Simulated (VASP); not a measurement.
# Zr2P (P4/nmm) in VASP: single point with PBE

Aim: the single point of Zr2P with PBE.

Everything below comes from runs of VASP 6.6.1. Logs are shortened: lines on timing, memory, paths and dates and some standing lists are left out, and cuts for length are marked.

## 1. The cell of the first run

It takes space group P4/nmm (No. 129, tetragonal). The conventional cell has a = 3.859 Å, b = 3.859 Å, c = 7.516 Å, α = 90.00°, β = 90.00°, γ = 90.00°. Within 3.6 Å of Zr (site symmetry -4m2) lie 8 Zr at 2.73 to 3.36 Å and 4 P at 2.80 Å. Within 3.6 Å of Zr (site symmetry 4mm) lie 5 P at 2.74 to 2.82 Å and 8 Zr at 3.36 to 3.39 Å. Within 3.6 Å of P (site symmetry 4mm) lie 9 Zr at 2.74 to 2.82 Å.

## 2. Single point, PBE

Contents of INCAR:

```
SYSTEM = Zr2P
PREC = Accurate
ENCUT = 500
EDIFF = 1E-6
ISMEAR = 0
SIGMA = 0.1
LREAL = .FALSE.
LASPH = .TRUE.
NELM = 120
ALGO = Normal
ISIF = 2
LWAVE = .FALSE.
LCHARG = .FALSE.
GGA = PE
NBANDS = 38
GGA_COMPAT = .FALSE.
```

Contents of KPOINTS:

```
regular mesh
0
G
  6 6 2
  0 0 0
```

Contents of POSCAR:

```
Zr2P
1.0
    3.8588726562      0.0000000000      0.0000000000
    0.0000000000      3.8588726562      0.0000000000
    0.0000000000      0.0000000000      7.5156473753
Zr P
4 2
Direct
    0.0000000000      0.0000000000      0.0000000000
    0.5000000000      0.5000000000      0.0000000000
    0.5000000000      0.0000000000      0.6342603133
    0.0000000000      0.5000000000      0.3657396867
    0.5000000000      0.0000000000      0.2691035550
    0.0000000000      0.5000000000      0.7308964450
```

Potentials or basis: VASP PAW PBE potentials, release 64 (Zr_sv, P).

On the command line:

```
> cat potpaw_PBE.64/Zr_sv/POTCAR potpaw_PBE.64/P/POTCAR > POTCAR
> mpirun -np 1 vasp_std > vasp.out
```

OUTCAR:

```text
SYSTEM = Zr2P
   PREC = Accurate
   ENCUT = 500
   EDIFF = 1E-6
   ISMEAR = 0
   LREAL = .FALSE.
   LASPH = .TRUE.
   NELM = 120
   ISIF = 2
   GGA = PE

 ion  position               nearest neighbor table
   1  0.000  0.000  0.000-   2 2.73   2 2.73   2 2.73   2 2.73   6 2.80   6 2.80   5 2.80   5 2.80
                             3 3.36   3 3.36   4 3.36   4 3.36
   2  0.500  0.500  0.000-   1 2.73   1 2.73   1 2.73   1 2.73   5 2.80   6 2.80   6 2.80   5 2.80
                             3 3.36   4 3.36   3 3.36   4 3.36
   3  0.500  0.000  0.634-   5 2.74   6 2.82   6 2.82   6 2.82   6 2.82   1 3.36   1 3.36   2 3.36
                             2 3.36   4 3.39   4 3.39   4 3.39   4 3.39
   4  0.000  0.500  0.366-   6 2.74   5 2.82   5 2.82   5 2.82   5 2.82   1 3.36   2 3.36   2 3.36
                             1 3.36   3 3.39   3 3.39   3 3.39   3 3.39
   5  0.500  0.000  0.269-   3 2.74   2 2.80   1 2.80   2 2.80   1 2.80   4 2.82   4 2.82   4 2.82
                             4 2.82
   6  0.000  0.500  0.731-   4 2.74   2 2.80   1 2.80   1 2.80   2 2.80   3 2.82   3 2.82   3 2.82
                             3 2.82

  LATTYP: Found a simple tetragonal cell.
 ALAT       =     3.8588726562
 C/A-ratio  =     1.9476277257

  Lattice vectors:

 A1 = (   3.8588726562,   0.0000000000,   0.0000000000)
 A2 = (   0.0000000000,   3.8588726562,   0.0000000000)
 A3 = (   0.0000000000,   0.0000000000,   7.5156473753)

Analysis of symmetry for initial positions (statically):
=====================================================================
 Subroutine PRICEL returns:
 Original cell was already a primitive cell.

 Routine SETGRP: Setting up the symmetry group for a
 simple tetragonal supercell.

 Subroutine GETGRP returns: Found 16 space group operations
 (whereof  8 operations were pure point group operations)
 out of a pool of 16 trial point group operations.

The static configuration has the point symmetry D_2d.
 The point group associated with its full space group is D_4h.

Analysis of symmetry for dynamics (positions and initial velocities):
=====================================================================
 Subroutine PRICEL returns:
 Original cell was already a primitive cell.

 Routine SETGRP: Setting up the symmetry group for a
 simple tetragonal supercell.

 Subroutine GETGRP returns: Found 16 space group operations
 (whereof  8 operations were pure point group operations)
 out of a pool of 16 trial point group operations.

The dynamic configuration has the point symmetry D_2d.
 The point group associated with its full space group is D_4h.

 Subroutine INISYM returns: Found 16 space group operations
 (whereof  8 operations are pure point group operations),
 and found     1 'primitive' translations

----------------------------------------------------------------------------------------

                                     Primitive cell

  volume of cell :     111.9147

  direct lattice vectors                    reciprocal lattice vectors
     3.858872656  0.000000000  0.000000000     0.259143042  0.000000000  0.000000000
     0.000000000  3.858872656  0.000000000     0.000000000  0.259143042  0.000000000
     0.000000000  0.000000000  7.515647375     0.000000000  0.000000000  0.133055737

  length of vectors
     3.858872656  3.858872656  7.515647375     0.259143042  0.259143042  0.133055737

  position of ions in fractional coordinates (direct lattice)
     0.000000000  0.000000000  0.000000000
     0.500000000  0.500000000  0.000000000
     0.500000000  0.000000000  0.634260313
     0.000000000  0.500000000  0.365739687
     0.500000000  0.000000000  0.269103555
     0.000000000  0.500000000  0.730896445

  ion indices of the primitive-cell ions
   primitive index   ion index
                 1           1
                 2           2
                 3           3
                 4           4
                 5           5
                 6           6

----------------------------------------------------------------------------------------

 KPOINTS: regular mesh

Automatic generation of k-mesh.
 Grid dimensions read from file:
 generate k-points for:    6    6    2

 Generating k-lattice:

  Cartesian coordinates                     Fractional coordinates (reciprocal lattice)
     0.043190507  0.000000000  0.000000000     0.166666667  0.000000000  0.000000000
     0.000000000  0.043190507  0.000000000     0.000000000  0.166666667  0.000000000
     0.000000000  0.000000000  0.066527868     0.000000000  0.000000000  0.500000000

  Length of vectors
     0.043190507  0.043190507  0.066527868

  Shift w.r.t. Gamma in fractional coordinates (k-lattice)
     0.000000000  0.000000000  0.000000000

 Subroutine IBZKPT returns following result:
 ===========================================

 Found     20 irreducible k-points:

 Following reciprocal coordinates:
            Coordinates               Weight
  0.000000  0.000000  0.000000      1.000000
  0.166667  0.000000  0.000000      4.000000
  0.333333  0.000000  0.000000      4.000000
  0.500000  0.000000  0.000000      2.000000
  0.166667  0.166667  0.000000      4.000000
  0.333333  0.166667  0.000000      8.000000
[... 12 lines left out ...]
  0.500000  0.333333  0.500000      4.000000
  0.500000  0.500000  0.500000      1.000000
   k-points           NKPTS =     20   k-points in BZ     NKDIM =     20   number of bands    NBANDS=     38
   number of dos      NEDOS =    301   number of ions     NIONS =      6
   total plane-waves  NPLWV =  43904
   dimension x,y,z NGX =    28 NGY =   28 NGZ =   56
   dimension x,y,z NGXF=    56 NGYF=   56 NGZF=  112
   ions per type =               4   2
   NGX,Y,Z   is equivalent  to a cutoff of  12.06, 12.06, 12.39 a.u.
   NGXF,Y,Z  is equivalent  to a cutoff of  24.13, 24.13, 24.77 a.u.
 SYSTEM =  Zr2P
   PREC   = accura    normal or accurate (medium, high low for compatibility)
   ISTART =      0    job   : 0-new  1-cont  2-samecut
   ICHARG =      2    charge: 1-file 2-atom 10-const
   ISPIN  =      1    spin polarized calculation?
   LNONCOLLINEAR =      F non collinear calculations
   LSORBIT =      F    spin-orbit coupling
   LASPH  =      T    aspherical Exc in radial PAW
   ENCUT  =  500.0 eV  36.75 Ry    6.06 a.u.   7.04  7.04 13.70*2*pi/ulx,y,z
   NELM   =    120;   NELMIN=  2; NELMDL= -5     # of ELM steps
   EDIFF  = 0.1E-05   stopping-criterion for ELM
   LREAL  =      F    real-space projection
   EDIFFG = 0.1E-04   stopping-criterion for IOM
   NSW    =      0    number of steps for IOM
   IBRION =     -1    ionic relax: 0-MD 1-quasi-New 2-CG
   NFREE  =      0    steps in history (QN), initial steepest desc. (CG)
   ISIF   =      2    stress and relaxation
   ISYM   =      2    0-nonsym 1-usesym 2-fastsym
   POTIM  = 0.5000    time-step for ionic-motion
   TEBEG  =    0.0;   TEEND  =   0.0 temperature during run
   PSTRESS=    0.0 pullay stress
   NELECT =      58.0000    total number of electrons
   NUPDOWN=      -1.0000    fix difference up-down
   EMIN   =  10.00;   EMAX   =-10.00  energy-range for DOS
   EFERMI =   0.00;   METHOD = LEGACY
   ISMEAR =     0;   SIGMA  =   0.10  broadening in eV -4-tet -1-fermi 0-gaus
   EFERMI_NEDOS =   21; number of points for ismear=-14 and -15
   IALGO  =     38    algorithm
   IMIX   =      4    mixing-type and parameters
     AMIX     =   0.40;   BMIX     =  1.00
     AMIX_MAG =   1.60;   BMIX_MAG =  1.00
  volume/ion in A,a.u.               =      18.65       125.87
  Fermi-wavevector in a.u.,A,eV,Ry     =   1.314988  2.484967 23.527099  1.729193
  Thomas-Fermi vector in A             =   2.445202
   LORBIT       =      0    0 simple, 1 ext, 2 COOP (PROOUT), +10 PAW based schemes
   GGA     = PE    functional components
   LHFCALC =     F    Hartree Fock is set to
   AEXX    =    0.0000 exact exchange contribution
   IVDW    =     0    specifies the selected vdW correction
   LEPSILON=     F    determine dielectric tensor
   LRPA    =     F    only Hartree local field effects (RPA)
 non-spin polarized calculation
 Gauss-broadening in eV      SIGMA  =   0.10
  energy-cutoff  :      500.00
  volume of cell :      111.91
 maximum number of plane-waves:      2868
   NGX = 15   NGY = 15   NGZ = 27

 number of electron      58.0000001 magnetization

 Free energy of the ion-electron system (eV)
  ---------------------------------------------------
  ext. energy  EPLUGINS =         0.00000000
  ---------------------------------------------------
  free energy    TOTEN  =       -50.87233211 eV

  energy without entropy =      -50.85698165  energy(sigma->0) =      -50.86465688

 E-fermi :  10.2041     XC(G=0): -11.5255

 val. band max:       10.1811247533   @ k =   0.1667   0.0000   0.5000
 cond. band min:      10.2503183359   @ k =   0.1667   0.1667   0.5000
 fundamental gap:      0.0691935826
 Fermi energy:        10.2040816324

 k-point     1 :       0.0000    0.0000    0.0000
  band No.  band energies     occupation
      1     -38.9749      2.00000
      2     -38.9270      2.00000
      3     -38.2134      2.00000
      4     -37.6571      2.00000
      5     -17.1050      2.00000
      6     -17.1050      2.00000
[... 30 lines left out ...]
     37      12.2552      0.00000
     38      13.1689      0.00000

 k-point     2 :       0.1667    0.0000    0.0000
  band No.  band energies     occupation
      1     -38.9704      2.00000
      2     -38.9290      2.00000
      3     -38.1768      2.00000
      4     -37.6949      2.00000
      5     -17.1328      2.00000
      6     -17.0838      2.00000
[... 30 lines left out ...]
     37      13.0788      0.00000
     38      13.5714      0.00000

 k-point     3 :       0.3333    0.0000    0.0000
  band No.  band energies     occupation
      1     -38.9592      2.00000
      2     -38.9353      2.00000
      3     -38.0760      2.00000
      4     -37.7977      2.00000
      5     -17.1793      2.00000
      6     -17.1155      2.00000
[... 30 lines left out ...]
     37      13.0936      0.00000
[... 617 lines left out ...]
 k-point    19 :       0.5000    0.3333    0.5000
  band No.  band energies     occupation
      1     -38.9425      2.00000
      2     -38.9425      2.00000
      3     -37.9316      2.00000
      4     -37.9316      2.00000
      5     -17.2120      2.00000
      6     -17.2120      2.00000
[... 30 lines left out ...]
     37      14.0105      0.00000
     38      14.0105      0.00000

 k-point    20 :       0.5000    0.5000    0.5000
  band No.  band energies     occupation
      1     -38.9414      2.00000
      2     -38.9414      2.00000
      3     -37.9296      2.00000
      4     -37.9296      2.00000
      5     -17.3019      2.00000
      6     -17.3019      2.00000
[... 30 lines left out ...]
     37      14.1511      0.00000
     38      14.1512      0.00000

------------------------ aborting loop because EDIFF is reached ----------------------------------------

  FORCE on cell =-STRESS in cart. coord.  units (eV):
  Direction    XX          YY          ZZ          XY          YZ          ZX
  --------------------------------------------------------------------------------------
  -------------------------------------------------------------------------------------
  Total        0.1113701      0.1113701      0.0373847      0.0000000      0.0000000      0.0000000
  in kB        1.5943806      1.5943806      0.5352016      0.0000000      0.0000000      0.0000000
  external PRESSURE =       1.2413210 kB  Pullay stress =       0.0000000 kB

 VOLUME and BASIS-vectors are now :
 -----------------------------------------------------------------------------
  energy-cutoff  :      500.00
  volume of cell :      111.91
      direct lattice vectors                 reciprocal lattice vectors
     3.858872656  0.000000000  0.000000000     0.259143042  0.000000000  0.000000000
     0.000000000  3.858872656  0.000000000     0.000000000  0.259143042  0.000000000
     0.000000000  0.000000000  7.515647375     0.000000000  0.000000000  0.133055737

 POSITION                                       TOTAL-FORCE (eV/Angst)
 -----------------------------------------------------------------------------------
      0.00000      0.00000      0.00000         0.000000      0.000000      0.000000
      1.92944      1.92944      0.00000         0.000000     -0.000000      0.000000
      1.92944      0.00000      4.76688        -0.000000      0.000000     -0.000297
      0.00000      1.92944      2.74877         0.000000     -0.000000      0.000297
      1.92944      0.00000      2.02249         0.000000     -0.000000      0.001953
      0.00000      1.92944      5.49316         0.000000      0.000000     -0.001953
 -----------------------------------------------------------------------------------
    total drift:                                0.000000      0.000000     -0.000000

  FREE ENERGIE OF THE ION-ELECTRON SYSTEM (eV)
  ---------------------------------------------------
  free  energy   TOTEN  =       -50.8723321081 eV

  energy  without entropy=      -50.8569816473  energy(sigma->0) =      -50.86465688
```

It took 80 s on 1 thread of Intel Xeon 8481C, shared host; peak memory 0.23 GiB.

Results:

```
Free energy            : -50.8723 eV
Pressure               : 0.1 GPa
Band gap on the k mesh : zero (bands 29 and 30 overlap by 1.35 eV)
```

Levels at points of the mesh, in eV from the Fermi level:
| k point | band 27 | band 28 | band 29 | band 30 | band 31 | band 32 |
| --- | --- | --- | --- | --- | --- | --- |
| (0.00, 0.00, 0.00) | -1.84 | -1.69 | -0.30 | 0.30 | 0.30 | 0.60 |
| (0.50, 0.00, 0.00) | -0.80 | -0.80 | 0.53 | 0.53 | 1.26 | 1.26 |
| (0.50, 0.50, 0.00) | -0.64 | -0.64 | -0.55 | -0.55 | 2.15 | 2.15 |
| (0.00, 0.00, 0.50) | -1.94 | -1.42 | -1.01 | 0.11 | 0.11 | 0.46 |
| (0.50, 0.00, 0.50) | -0.10 | -0.10 | 0.08 | 0.08 | 1.35 | 1.35 |
| (0.50, 0.50, 0.50) | -1.28 | -1.28 | -0.82 | -0.82 | 2.21 | 2.21 |

Caveat: the k points lie up to 0.42 Å⁻¹ apart, too coarse for converged energies and pressures of a metal.

The gap in the log of VASP goes by the Fermi energy; the results here count the filled bands.